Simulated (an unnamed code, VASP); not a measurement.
## TiS2 in two plane-wave programs

Wanted: the spread between two codes on one cell, functional and k mesh. The cell is taken from a series of runs on this material, whose earlier steps may have relaxed, scaled, displaced or heated it; both programs get it as it stands.

Method: plane waves, with VASP 6.6.1 beside it; LDA, in the unnamed code.

**1. The starting structure**

The cell holds 3 atoms: 1 Ti and 2 S. Its edges and angles: a = 3.320 Å, b = 3.270 Å, c = 29.504 Å, α = 90.0°, β = 90.0°, γ = 120.5°. Vacuum lies along c.

**2. VASP: zone-centre phonons, LDA, pair 1**

Second derivatives magnify differences that forces hide, and they need a tight electronic threshold.

Lines of VASP's logs that name or quote its potential files are left out.

The input, INCAR:

```
SYSTEM = TiS2
PREC = Accurate
ENCUT = 500
EDIFF = 1E-08
NELM = 120
ISMEAR = 1
SIGMA = 0.2
LREAL = .FALSE.
ALGO = Normal
GGA = PW92
NBANDS = 18
LASPH = .TRUE.
LORBIT = 11
LWAVE = .FALSE.
LCHARG = .FALSE.
ISIF = 2
IBRION = 8
GGA_COMPAT = .FALSE.
NELMDL = -8
KPAR = 2
```

The input, POSCAR:

```
TiS2
1.0
    3.3200996716      0.0000000000      0.0000000000
   -1.6600498358      2.8177848455      0.0000000000
    0.0000000000      0.0000000000     29.5040000000
Ti S
1 2
Direct
    0.0000000000      0.0000000000      0.3389370933
    0.3349165502      0.6698331004      0.3874263505
    0.6650834498      0.3301668996      0.2904478361
```

The input, KPOINTS:

```
Automatic mesh
0
Gamma
15 15 1
0 0 0
```

PAW data sets: Ti_sv and S (LDA family, release 64).

The run is started by

```
> mpirun -np 2 vasp_std
```

Numbers of over 12 decimals in the logs are rounded to 6 here.

Log:

```text
[banner, memory and clock lines left out]
running    2 mpi-ranks, on    1 nodes
 distrk:  each k-point on    1 cores,    2 groups
 distr:  one band on    1 cores,    1 groups

 POSCAR found type information on POSCAR TiS
 POSCAR found :  2 types and       3 ions
|                                                                             |
|               ----> ADVICE to this user running VASP <----                  |
|                                                                             |
|     You enforced a specific xc type in the INCAR file but a different       |
|     [... a line on the potential file left out ...]
|     I HOPE YOU KNOW WHAT YOU ARE DOING!                                     |
|                                                                             |

 LDA part: xc-table for (Slater(with rela. corr.)+PW92), standard interpolation
 POSCAR, INCAR and KPOINTS ok, starting setup
 FFT: planning ... GRIDC
 FFT: planning ... GRID_SOFT
 FFT: planning ... GRID
 WAVECAR not read
 entering main loop
       N       E                     dE             d eps       ncg     rms          rms(c)
DAV:   1     0.176608441895E+03    0.17661E+03   -0.10700E+04  2816   0.989E+02
DAV:   2     0.158320896422E+01   -0.17503E+03   -0.17047E+03  3058   0.248E+02
DAV:   3    -0.239321543117E+02   -0.25515E+02   -0.25212E+02  3876   0.876E+01
DAV:   4    -0.251160501595E+02   -0.11839E+01   -0.11818E+01  3220   0.183E+01
DAV:   5    -0.251926359456E+02   -0.76586E-01   -0.76570E-01  3566   0.377E+00
DAV:   6    -0.251936898238E+02   -0.10539E-02   -0.10538E-02  3378   0.498E-01
DAV:   7    -0.251937231040E+02   -0.33280E-04   -0.33280E-04  3468   0.785E-02
DAV:   8    -0.251937234410E+02   -0.33698E-06   -0.33665E-06  3404   0.889E-03    0.153E+01
DAV:   9    -0.228098003699E+02    0.23839E+01   -0.27035E+01  2936   0.458E+01    0.103E+01
DAV:  10    -0.222326889365E+02    0.57711E+00   -0.16165E+01  3044   0.321E+01    0.629E+00
DAV:  11    -0.218831370514E+02    0.34955E+00   -0.36591E+00  2634   0.163E+01    0.245E+00
DAV:  12    -0.218290237558E+02    0.54113E-01   -0.27554E-01  2752   0.462E+00    0.883E-01
DAV:  13    -0.218223304165E+02    0.66933E-02   -0.25846E-02  3044   0.125E+00    0.505E-01
DAV:  14    -0.218233533382E+02   -0.10229E-02   -0.72843E-03  2806   0.595E-01    0.399E-01
[...]
DAV:  25    -0.218219486145E+02   -0.57821E-05   -0.28298E-07  3012   0.372E-03    0.110E-03
DAV:  26    -0.218219518376E+02   -0.32232E-05   -0.11333E-07  2566   0.174E-03    0.725E-04
DAV:  27    -0.218219540203E+02   -0.21827E-05   -0.66143E-08  2614   0.132E-03    0.405E-04
DAV:  28    -0.218219544445E+02   -0.42421E-06   -0.11973E-08  2326   0.882E-04    0.196E-04
DAV:  29    -0.218219546267E+02   -0.18220E-06   -0.30299E-09  1904   0.273E-04    0.131E-04
DAV:  30    -0.218219546757E+02   -0.49029E-07   -0.42856E-10  1710   0.194E-04    0.628E-05
DAV:  31    -0.218219546978E+02   -0.22099E-07   -0.13455E-11  1670   0.778E-05    0.215E-05
DAV:  32    -0.218219547006E+02   -0.27180E-08    0.20419E-10  1522   0.338E-05
   1 F= -.21821955E+02 E0= -.21822151E+02  d E =0.588381E-03
 Linear response reoptimize wavefunctions to high precision
DAV:   1    -0.218219547028E+02   -0.22169E-08    0.20589E-10  1622   0.309E-05
DAV:   2    -0.218219547028E+02   -0.36380E-11    0.22468E-10  1526   0.117E-05
 Linear response DOF=           6
 Linear response progress:
  Degree of freedom:   1/  6
       N       E                     dE             d eps       ncg     rms          rms(c)
RMM:   1    -0.689246150723E+00   -0.68925E+00    0.14678E+01  2328   0.126E+02
RMM:   2    -0.662731891269E+00    0.26514E-01   -0.27988E-01  3958   0.445E+00    0.248E-01
RMM:   3    -0.660682989685E+00    0.20489E-02   -0.23652E-02  4619   0.100E+00    0.127E-01
RMM:   4    -0.660774272573E+00   -0.91283E-04   -0.14800E-02  5357   0.494E-01    0.331E-02
[...]
RMM:  17    -0.658047834382E+00    0.27806E-06   -0.51383E-06  6044   0.211E-03    0.246E-05
RMM:  18    -0.658047959868E+00   -0.12549E-06   -0.38974E-06  6129   0.190E-03    0.442E-05
RMM:  19    -0.658048047131E+00   -0.87263E-07   -0.35257E-06  6116   0.172E-03    0.561E-05
RMM:  20    -0.658048138250E+00   -0.91119E-07   -0.30681E-06  6182   0.157E-03    0.685E-05
RMM:  21    -0.658048227092E+00   -0.88842E-07   -0.26363E-06  5996   0.144E-03    0.794E-05
RMM:  22    -0.658048304424E+00   -0.77332E-07   -0.23841E-06  5557   0.133E-03    0.896E-05
RMM:  23    -0.658048408514E+00   -0.10409E-06   -0.20932E-06  5415   0.124E-03    0.962E-05
RMM:  24    -0.658048470101E+00   -0.61587E-07   -0.18732E-06  5349   0.115E-03    0.105E-04
RMM:  25    -0.658048525514E+00   -0.55412E-07   -0.16673E-06  4707   0.107E-03    0.113E-04
RMM:  26    -0.658048615575E+00   -0.90061E-07   -0.15205E-06  5277   0.100E-03    0.120E-04
RMM:  27    -0.658048653262E+00   -0.37688E-07   -0.13358E-06  5276   0.937E-04    0.123E-04
 first order change of Fermi-energy   0.80163E-02
 force on displaced ion       1 direction 2 :  -0.000  -2.773  -0.507
 Linear response progress:
  Degree of freedom:   3/  6
       N       E                     dE             d eps       ncg     rms          rms(c)
RMM:   1    -0.821439632383E+00   -0.82144E+00    0.19434E+01  2309   0.129E+02
[...]
RMM:  23    -0.792315762074E+00   -0.49806E-07   -0.35695E-06  5520   0.104E-03    0.201E-04
RMM:  24    -0.792315673388E+00    0.88686E-07   -0.40540E-06  5191   0.927E-04    0.188E-04
RMM:  25    -0.792315693126E+00   -0.19737E-07   -0.41453E-06  5737   0.823E-04    0.210E-04
RMM:  26    -0.792315746283E+00   -0.53157E-07   -0.34586E-06  5815   0.734E-04    0.247E-04
RMM:  27    -0.792315691775E+00    0.54508E-07   -0.26496E-06  5758   0.671E-04    0.228E-04
RMM:  28    -0.792315586881E+00    0.10489E-06   -0.20284E-06  5535   0.598E-04    0.231E-04
 first order change of Fermi-energy  -0.34256E-03
 force on displaced ion       1 direction 3 :   0.000  -0.504 -15.855
 Linear response progress:
  Degree of freedom:   4/  6
       N       E                     dE             d eps       ncg     rms          rms(c)
RMM:   1    -0.112514179825E+00   -0.11251E+00   -0.17224E-01 10025   0.200E+00
RMM:   2    -0.954844091672E-01    0.17030E-01   -0.11550E-02  7992   0.651E-01    0.115E-01
RMM:   3    -0.960423611570E-01   -0.55795E-03   -0.13367E-03  8775   0.212E-01    0.536E-02
RMM:   4    -0.964685182250E-01   -0.42616E-03   -0.57176E-04  9739   0.101E-01    0.204E-02
RMM:   5    -0.966196647956E-01   -0.15115E-03   -0.11919E-04 10346   0.459E-02    0.965E-03
RMM:   6    -0.965946067351E-01    0.25058E-04   -0.25562E-05  9964   0.213E-02    0.490E-03
RMM:   7    -0.965998141800E-01   -0.52074E-05   -0.16863E-05  9979   0.111E-02    0.196E-03
RMM:   8    -0.966080009914E-01   -0.81868E-05   -0.32753E-06 10689   0.547E-03    0.110E-03
RMM:   9    -0.966094634367E-01   -0.14624E-05   -0.10124E-06 10692   0.280E-03    0.289E-04
RMM:  10    -0.966094277080E-01    0.35729E-07   -0.72594E-07 10833   0.146E-03    0.914E-05
RMM:  11    -0.966091994650E-01    0.22824E-06   -0.30882E-06 10894   0.812E-04    0.603E-05
RMM:  12    -0.966090226252E-01    0.17684E-06   -0.17995E-06 11020   0.440E-04    0.424E-05
RMM:  13    -0.966089401415E-01    0.82484E-07   -0.12292E-06 10882   0.256E-04    0.248E-05
RMM:  14    -0.966089565644E-01   -0.16423E-07   -0.71443E-07 10966   0.147E-04    0.125E-05
RMM:  15    -0.966090033822E-01   -0.46818E-07   -0.27022E-07 10876   0.935E-05    0.614E-06
RMM:  16    -0.966090076201E-01   -0.42378E-08   -0.13115E-07 11003   0.604E-05    0.180E-06
RMM:  17    -0.966090144712E-01   -0.68511E-08   -0.93657E-08 10552   0.432E-05    0.165E-06
 first order change of Fermi-energy  -0.11103E-02
 force on displaced ion       2 direction 1 :  -4.335   0.007   0.000
 Linear response progress:
  Degree of freedom:   5/  6
       N       E                     dE             d eps       ncg     rms          rms(c)
RMM:   1    -0.111708483022E+00   -0.11171E+00   -0.17280E-01  5668   0.200E+00
RMM:   2    -0.947568162387E-01    0.16952E-01   -0.11532E-02  4528   0.648E-01    0.114E-01
RMM:   3    -0.953226593348E-01   -0.56584E-03   -0.13649E-03  4924   0.211E-01    0.537E-02
RMM:   4    -0.957521452737E-01   -0.42949E-03   -0.55573E-04  5422   0.102E-01    0.222E-02
RMM:   5    -0.958766709058E-01   -0.12453E-03   -0.11522E-04  5301   0.552E-02    0.172E-02
RMM:   6    -0.959016526475E-01   -0.24982E-04   -0.29878E-05  5151   0.312E-02    0.760E-03
RMM:   7    -0.958823805157E-01    0.19272E-04   -0.18132E-05  5859   0.152E-02    0.255E-03
RMM:   8    -0.958902646120E-01   -0.78841E-05   -0.49702E-05  6043   0.684E-03    0.884E-04
RMM:   9    -0.958929183605E-01   -0.26537E-05    0.13961E-05  6087   0.335E-03    0.660E-04
RMM:  10    -0.958945236494E-01   -0.16053E-05   -0.13293E-05  5939   0.188E-03    0.406E-04
RMM:  11    -0.958931248530E-01    0.13988E-05    0.52339E-06  6089   0.107E-03    0.155E-04
RMM:  12    -0.958931593638E-01   -0.34511E-07   -0.79348E-06  6168   0.604E-04    0.128E-04
RMM:  13    -0.958931993047E-01   -0.39941E-07    0.49768E-07  6187   0.344E-04    0.799E-05
RMM:  14    -0.958931951862E-01    0.41185E-08   -0.17598E-06  6188   0.191E-04    0.240E-05
RMM:  15    -0.958932068484E-01   -0.11662E-07    0.14126E-08  6199   0.116E-04    0.813E-06
RMM:  16    -0.958932192887E-01   -0.12440E-07   -0.55944E-07  6204   0.723E-05    0.318E-06
RMM:  17    -0.958932499929E-01   -0.30704E-07    0.12012E-07  6078   0.504E-05    0.669E-06
RMM:  18    -0.958932401103E-01    0.98826E-08   -0.14991E-07  6031   0.384E-05    0.437E-06
RMM:  19    -0.958932432846E-01   -0.31743E-08    0.48455E-08  6049   0.294E-05    0.205E-06
 first order change of Fermi-energy  -0.42717E-01
 force on displaced ion       2 direction 2 :   0.000  -4.265  -0.218
 Linear response progress:
  Degree of freedom:   6/  6
       N       E                     dE             d eps       ncg     rms          rms(c)
RMM:   1    -0.171285798489E+00   -0.17129E+00   -0.17481E-01  5702   0.213E+00
RMM:   2    -0.151693295388E+00    0.19593E-01   -0.12645E-02  4698   0.650E-01    0.191E-01
RMM:   3    -0.152052120121E+00   -0.35882E-03   -0.15328E-03  4418   0.276E-01    0.141E-01
RMM:   4    -0.152163432193E+00   -0.11131E-03   -0.78915E-04  4650   0.216E-01    0.747E-02
RMM:   5    -0.152269885211E+00   -0.10645E-03   -0.29589E-04  4815   0.110E-01    0.279E-02
RMM:   6    -0.152305029909E+00   -0.35145E-04   -0.12039E-04  5553   0.562E-02    0.185E-02
RMM:   7    -0.152270212640E+00    0.34817E-04   -0.26212E-05  5692   0.292E-02    0.950E-03
RMM:   8    -0.152261319496E+00    0.88931E-05   -0.11296E-05  5457   0.154E-02    0.347E-03
RMM:   9    -0.152272194618E+00   -0.10875E-04   -0.12743E-05  5859   0.798E-03    0.207E-03
RMM:  10    -0.152268207624E+00    0.39870E-05    0.86149E-06  5768   0.445E-03    0.490E-04
RMM:  11    -0.152266904515E+00    0.13031E-05   -0.11281E-05  6037   0.232E-03    0.358E-04
RMM:  12    -0.152265737469E+00    0.11670E-05   -0.12338E-06  6007   0.119E-03    0.820E-05
RMM:  13    -0.152265170487E+00    0.56698E-06   -0.35657E-06  5828   0.694E-04    0.867E-05
RMM:  14    -0.152264726557E+00    0.44393E-06   -0.66168E-07  5924   0.402E-04    0.654E-05
RMM:  15    -0.152264618126E+00    0.10843E-06   -0.77950E-07  5576   0.311E-04    0.662E-05
RMM:  16    -0.152264518893E+00    0.99234E-07   -0.10792E-07  5788   0.213E-04    0.387E-05
RMM:  17    -0.152264449199E+00    0.69694E-07   -0.30339E-07  5995   0.122E-04    0.220E-05
RMM:  18    -0.152264453509E+00   -0.43100E-08   -0.15183E-07  5954   0.865E-05    0.131E-05
RMM:  19    -0.152264462108E+00   -0.85991E-08   -0.23168E-08  5392   0.754E-05    0.125E-05
 first order change of Fermi-energy  -0.33649E+00
 force on displaced ion       2 direction 3 :   0.000  -0.198 -10.595
 Linear response finished
```

OUTCAR, selected parts (step 2):

```text
ion  position               nearest neighbor table
   1  0.000  0.000  0.339-   3 2.37   2 2.37   3 2.38   3 2.38   2 2.38   2 2.38
   2  0.335  0.670  0.387-   1 2.37   1 2.38   1 2.38
   3  0.665  0.330  0.290-   1 2.37   1 2.38   1 2.38

  LATTYP: Found a base centered orthorhombic cell.
 ALAT       =     3.3200996716
 B/A-ratio  =     1.6974097914
 C/A-ratio  =     8.8864802019

 Subroutine GETGRP returns: Found  4 space group operations
 (whereof  2 operations were pure point group operations)

The static configuration has the point symmetry C_1h.
 The point group associated with its full space group is C_2h.

 Found     64 irreducible k-points:

   k-points           NKPTS =     64   k-points in BZ     NKDIM =     64   number of bands    NBANDS=     18

   dimension x,y,z NGX =    24 NGY =   24 NGZ =  216
   dimension x,y,z NGXF=    48 NGYF=   48 NGZF=  432

   ENCUT  =  500.0 eV  36.75 Ry    6.06 a.u.   6.05  5.96 53.79*2*pi/ulx,y,z

   NELECT =      24.0000    total number of electrons

 k-points in reciprocal lattice and weights: Automatic mesh
   0.00000000  0.00000000  0.00000000       0.004
   0.06666667  0.00000000  0.00000000       0.018
   0.13333333  0.00000000  0.00000000       0.018
   0.20000000  0.00000000  0.00000000       0.018
   0.26666667  0.00000000  0.00000000       0.018
   0.33333333  0.00000000  0.00000000       0.018
   0.40000000  0.00000000  0.00000000       0.018
   0.46666667  0.00000000  0.00000000       0.018
   0.00000000  0.06666667  0.00000000       0.009
[...]
0.00000000  0.46666667  0.00000000       0.009
   0.06666667  0.46666667  0.00000000       0.009

 average (electrostatic) potential at core
       1 -84.9263       2 -95.1701       3 -95.1701

  Total        0.1530965      0.9354811     -0.0136688      0.0000000      0.0003196      0.0000000
  in kB        0.8886607      5.4300741     -0.0793416      0.0000000      0.0018554      0.0000000
  external PRESSURE =       2.0797977 kB  Pullay stress =       0.0000000 kB

  energy-cutoff  :      500.00
  volume of cell :      276.02
      direct lattice vectors                 reciprocal lattice vectors
     3.320099672  0.000000000  0.000000000     0.301195777  0.177444350  0.000000000
    -1.660049836  2.817784845  0.000000000     0.000000000  0.354888700  0.000000000
     0.000000000  0.000000000 29.504000000     0.000000000  0.000000000  0.033893709

 POSITION                                       TOTAL-FORCE (eV/Angst)
 -----------------------------------------------------------------------------------
      0.00000      0.00000     10.00000         0.000000      0.000000      0.000000
      0.00000      1.88745     11.43063         0.000000      0.000222      0.004740
      1.66005      0.93034      8.56937         0.000000     -0.000222     -0.004740
 -----------------------------------------------------------------------------------
    total drift:                                0.000000     -0.000000      0.000010

 Eigenvectors and eigenvalues of the dynamical matrix
 ----------------------------------------------------

   1 f  =   11.903682 THz    74.793040 2PiTHz  397.064092 cm-1    49.229651 meV
             X         Y         Z           dx          dy          dz
      0.000000  0.000000 10.000000    -0.000000   -0.029202   -0.755643
      0.000000  1.887446 11.430627    -0.000000    0.018128    0.462328
      1.660050  0.930339  8.569373     0.000000    0.018128    0.462328

   2 f  =   10.046908 THz    63.126588 2PiTHz  335.128793 cm-1    41.550656 meV
             X         Y         Z           dx          dy          dz
      0.000000  0.000000 10.000000    -0.000000    0.000000    0.000000
      0.000000  1.887446 11.430627    -0.000000    0.018260    0.706871
      1.660050  0.930339  8.569373     0.000000   -0.018260   -0.706871

   3 f  =    7.367899 THz    46.293872 2PiTHz  245.766642 cm-1    30.471166 meV
             X         Y         Z           dx          dy          dz
      0.000000  0.000000 10.000000     0.000000    0.000000   -0.000000
      0.000000  1.887446 11.430627     0.000000    0.706871   -0.018260
      1.660050  0.930339  8.569373    -0.000000   -0.706871    0.018260

   4 f  =    7.326855 THz    46.035986 2PiTHz  244.397567 cm-1    30.301423 meV
             X         Y         Z           dx          dy          dz
      0.000000  0.000000 10.000000    -0.000000   -0.000000   -0.000000
      0.000000  1.887446 11.430627     0.707107   -0.000000    0.000000
      1.660050  0.930339  8.569373    -0.707107    0.000000   -0.000000

   5 f  =    5.412711 THz    34.009065 2PiTHz  180.548599 cm-1    22.385163 meV
             X         Y         Z           dx          dy          dz
      0.000000  0.000000 10.000000     0.759520    0.000000   -0.000000
      0.000000  1.887446 11.430627    -0.459962   -0.000000    0.000000
      1.660050  0.930339  8.569373    -0.459962   -0.000000   -0.000000

   6 f  =    4.967596 THz    31.212327 2PiTHz  165.701170 cm-1    20.544318 meV
             X         Y         Z           dx          dy          dz
      0.000000  0.000000 10.000000    -0.000000    0.754155   -0.029378
      0.000000  1.887446 11.430627     0.000000   -0.463541    0.017985
      1.660050  0.930339  8.569373     0.000000   -0.463541    0.017985

   7 f/i=    0.007978 THz     0.050126 2PiTHz    0.266108 cm-1     0.032993 meV
             X         Y         Z           dx          dy          dz
      0.000000  0.000000 10.000000    -0.000000    0.106113   -0.645687
      0.000000  1.887446 11.430627    -0.000000    0.086307   -0.527698
      1.660050  0.930339  8.569373    -0.000000    0.086307   -0.527698

   8 f/i=    0.015318 THz     0.096247 2PiTHz    0.510959 cm-1     0.063351 meV
             X         Y         Z           dx          dy          dz
      0.000000  0.000000 10.000000     0.000000    0.647409    0.105968
      0.000000  1.887446 11.430627     0.000000    0.526642    0.086395
      1.660050  0.930339  8.569373     0.000000    0.526642    0.086395

   9 f/i=    0.023673 THz     0.148743 2PiTHz    0.789651 cm-1     0.097904 meV
             X         Y         Z           dx          dy          dz
      0.000000  0.000000 10.000000     0.650484   -0.000000   -0.000000
      0.000000  1.887446 11.430627     0.537062   -0.000000   -0.000000
      1.660050  0.930339  8.569373     0.537062   -0.000000   -0.000000

 ELASTIC MODULI CONTR FROM IONIC RELAXATION (kBar)
 Direction    XX          YY          ZZ          XY          YZ          ZX
 --------------------------------------------------------------------------------
 XX         -98.0475    -70.2929   -160.9393      0.0000     50.9760     -0.0000
 YY         -70.2929   -109.4589   -168.9663      0.0000    -60.3463     -0.0000
 ZZ        -160.9393   -168.9663   -312.7859      0.0000     -4.2295     -0.0000
 XY           0.0000      0.0000      0.0000    -17.9487     -0.0000     51.1949
 YZ          50.9760    -60.3463     -4.2295     -0.0000   -185.4513      0.0000
 ZX          -0.0000     -0.0000     -0.0000     51.1949      0.0000   -146.0230
 --------------------------------------------------------------------------------
```

This run has no spin polarisation, so a moment on Ti, if there is one, isn't seen.

(Continued in part 2 of 2.)

[Lines on the potential files, build, host, timing and source positions are cut from VASP's logs without a mark.]

[Logs are printed without paths, hosts, clocks, repeated set-up lines and the standing remarks that a program may print on its own settings, such as how far it seeks lower states.]

[Hosts, paths, dates, database ids (printed as entryN), source tags and the programs' standing remarks are cut or masked in the printed files.]

[VASP runs that did not converge can be left out without a line of their own.]
